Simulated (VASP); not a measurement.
These are PW91 GGA, VASP's PBE PAW potentials (set 64) (plane waves; VASP 6.6.1) values and carry that method's errors.

The input files of a VASP run:

### INCAR
```
SYSTEM = VN
PREC = Accurate
ENCUT = 520
EDIFF = 1E-7
NELM = 100
ALGO = Normal
LREAL = .FALSE.
LASPH = .TRUE.
ISMEAR = -5
GGA = 91
LMAXMIX = 4
LWAVE = .FALSE.
LCHARG = .TRUE.
LORBIT = 11
NEDOS = 601
ISIF = 2
```

KPOINTS:
```
Regular mesh
0
G
17 17 17
0 0 0
```

**POSCAR**
```
VN
1
   -0.0000000000     2.0607845453     2.0607845453
    2.0607845453    -0.0000000000     2.0607845453
    2.0607845453     2.0607845453    -0.0000000000
V N
1 1
Direct
  0.0000000000   0.0000000000   0.0000000000
  0.5000000000   0.5000000000   0.5000000000
```

POTCAR, in this order: V_sv N (PBE.64 set). Program: vasp_std.

### Question
What will the output report for the number of irreducible k-points (NKPTS), largest plane-wave count, number of space-group operations, FFT grid (NGX, NGY, NGZ)?

### Answer

| Item | Value |
|---|---|
| number of irreducible k-points (NKPTS) | 165 |
| largest plane-wave count | 495 |
| number of space-group operations | 48 |
| FFT grid (NGX, NGY, NGZ) | 24 × 24 × 24 |

The compound is VN in the rock salt structure, which distorts at low temperature. It was relaxed first. The run is not spin-polarised, so no magnetic state was tried. VASP warned that the highest band is occupied, so more bands are needed.
